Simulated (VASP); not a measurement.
Output of a VASP run:

File OSZICAR:
```
...
       N       E                     dE             d eps       ncg     rms          rms(c)
DAV:   1    -0.101404286473E+02   -0.39766E-02   -0.39557E-01  1488   0.487E+00    0.468E-01
DAV:   2    -0.101393731710E+02    0.10555E-02   -0.14766E-02  1796   0.117E+00    0.276E-01
DAV:   3    -0.101380867573E+02    0.12864E-02   -0.94471E-04  2157   0.432E-01    0.462E-02
DAV:   4    -0.101380919174E+02   -0.51601E-05   -0.36293E-04  1573   0.148E-01    0.160E-02
DAV:   5    -0.101380905298E+02    0.13876E-05   -0.19293E-05  1767   0.657E-02    0.551E-03
DAV:   6    -0.101380908060E+02   -0.27619E-06   -0.47181E-06  1686   0.363E-02    0.297E-03
DAV:   7    -0.101380907618E+02    0.44135E-07   -0.39445E-07  1563   0.112E-02
   2 F= -.10138091E+02 E0= -.10138091E+02  d E =-.163879E-02
       N       E                     dE             d eps       ncg     rms          rms(c)
DAV:   1    -0.101419528893E+02   -0.38621E-02   -0.51894E-01  1488   0.558E+00    0.536E-01
DAV:   2    -0.101405738704E+02    0.13790E-02   -0.19358E-02  1796   0.134E+00    0.316E-01
DAV:   3    -0.101388880582E+02    0.16858E-02   -0.12426E-03  2172   0.495E-01    0.526E-02
DAV:   4    -0.101388949782E+02   -0.69200E-05   -0.47330E-04  1559   0.169E-01    0.183E-02
DAV:   5    -0.101388932642E+02    0.17140E-05   -0.24655E-05  1759   0.721E-02    0.621E-03
DAV:   6    -0.101388936122E+02   -0.34803E-06   -0.59291E-06  1707   0.398E-02    0.337E-03
DAV:   7    -0.101388935602E+02    0.52039E-07   -0.51065E-07  1642   0.128E-02
   3 F= -.10138894E+02 E0= -.10138894E+02  d E =-.244159E-02
       N       E                     dE             d eps       ncg     rms          rms(c)
DAV:   1    -0.101390406422E+02   -0.14703E-03   -0.20805E-02  1488   0.112E+00    0.107E-01
DAV:   2    -0.101389853582E+02    0.55284E-04   -0.77248E-04  1803   0.270E-01    0.631E-02
DAV:   3    -0.101389182520E+02    0.67106E-04   -0.49787E-05  2118   0.100E-01    0.106E-02
DAV:   4    -0.101389185207E+02   -0.26868E-06   -0.19144E-05  1588   0.347E-02    0.369E-03
DAV:   5    -0.101389184331E+02    0.87646E-07   -0.97487E-07  1730   0.143E-02
   4 F= -.10138918E+02 E0= -.10138918E+02  d E =-.246646E-02
       N       E                     dE             d eps       ncg     rms          rms(c)
DAV:   1    -0.101390461458E+02   -0.12763E-03   -0.39952E-02  1488   0.155E+00    0.994E-02
DAV:   2    -0.101390658889E+02   -0.19743E-04   -0.12361E-03  1698   0.301E-01    0.600E-02
DAV:   3    -0.101390161697E+02    0.49719E-04   -0.25512E-05  2122   0.661E-02    0.168E-02
DAV:   4    -0.101390128758E+02    0.32940E-05   -0.98908E-06  1932   0.288E-02    0.309E-03
DAV:   5    -0.101390128938E+02   -0.18081E-07   -0.73065E-07  1613   0.115E-02
   5 F= -.10139013E+02 E0= -.10139013E+02  d E =-.944608E-04
       N       E                     dE             d eps       ncg     rms          rms(c)
DAV:   1    -0.101391187956E+02   -0.10592E-03   -0.68792E-02  1488   0.203E+00    0.131E-01
DAV:   2    -0.101391526462E+02   -0.33851E-04   -0.21328E-03  1698   0.395E-01    0.789E-02
DAV:   3    -0.101390664994E+02    0.86147E-04   -0.43747E-05  2116   0.858E-02    0.220E-02
DAV:   4    -0.101390608753E+02    0.56241E-05   -0.16953E-05  1940   0.377E-02    0.404E-03
DAV:   5    -0.101390609152E+02   -0.39916E-07   -0.11915E-06  1624   0.147E-02    0.186E-03
DAV:   6    -0.101390609544E+02   -0.39174E-07   -0.12845E-07  1038   0.484E-03
   6 F= -.10139061E+02 E0= -.10139061E+02  d E =-.142521E-03
```

**OUTCAR**
```
------------------------ aborting loop because EDIFF is reached ----------------------------------------
  FORCE on cell =-STRESS in cart. coord.  units (eV):
  Direction    XX          YY          ZZ          XY          YZ          ZX
  --------------------------------------------------------------------------------------
  Total        2.9782876      2.9782876      2.9826568      0.0000000      0.0000000      0.0000000
  in kB       67.1399841     67.1399841     67.2384812      0.0000000      0.0000000      0.0000000
  external PRESSURE =      67.1728165 kB  Pullay stress =       0.0000000 kB
  volume of cell :       71.07
      direct lattice vectors                 reciprocal lattice vectors
     4.712595557 -0.000000000  0.000000000     0.212197289 -0.000000000  0.000000000
     0.000000000  4.712595557  0.000000000     0.000000000  0.212197289  0.000000000
     0.000000000  0.000000000  3.200189060     0.000000000  0.000000000  0.312481538
 POSITION                                       TOTAL-FORCE (eV/Angst)
 -----------------------------------------------------------------------------------
      0.00000     -0.00000      0.00000         0.000000      0.000000     -0.000000
      2.35630      2.35630      1.60009        -0.000000      0.000000     -0.000000
      1.42395      1.42395      0.00000         0.000242      0.000242      0.000000
      3.78024      0.93235      1.60009         0.000242     -0.000242     -0.000000
      0.93235      3.78024      1.60009        -0.000242      0.000242      0.000000
      3.28865      3.28865      3.20019        -0.000242     -0.000242     -0.000000
 -----------------------------------------------------------------------------------
    total drift:                                0.000000      0.000000      0.000000
  FREE ENERGIE OF THE ION-ELECTRON SYSTEM (eV)
  ---------------------------------------------------
  free  energy   TOTEN  =       -10.1390609544 eV

  energy  without entropy=      -10.1390609544  energy(sigma->0) =      -10.13906095

 reached required accuracy - stopping structural energy minimisation
```
(Selected blocks of OUTCAR.)

POSCAR:
```
ZnF2
1
    4.7323150987     0.0000000000     0.0000000000
    0.0000000000     4.7323150987     0.0000000000
    0.0000000000     0.0000000000     3.1735742725
Zn F
2 4
Direct
  1.0000000000   1.0000000000   1.0000000000
  0.5000000000   0.5000000000   0.5000000000
  0.3026295978   0.3026295978   1.0000000000
  0.8026295978   0.1973704022   0.5000000000
  0.1973704022   0.8026295978   0.5000000000
  0.6973704022   0.6973704022   0.0000000000
```

Task: Reconstruct the remaining input files.

Result: This is not unique; one that fits is the input of the run itself, vdW-DF2, plane waves, VASP's PBE PAW potentials (set 64).

**INCAR**
```
SYSTEM = ZnF2
PREC = Accurate
ENCUT = 520
EDIFF = 1E-7
NELM = 100
ALGO = Normal
LREAL = .FALSE.
LASPH = .TRUE.
ISMEAR = 0
SIGMA = 0.05
GGA = ML
ZAB_VDW = -1.8867
LUSE_VDW = .TRUE.
AGGAC = 0.0
LMAXMIX = 4
LWAVE = .FALSE.
LCHARG = .FALSE.
ISIF = 4
IBRION = 2
NSW = 30
EDIFFG = -0.01
```

File KPOINTS:
```
Automatic mesh
0
Gamma
5 5 7
0 0 0
```

POTCAR, in this order: Zn F (PBE.64 set). Program: vasp_std.

The compound is ZnF2 in the rutile structure. This cell is one point of a volume scan, at 0.94 of the reference volume. Symmetry was kept, so distortions that lower it aren't found.
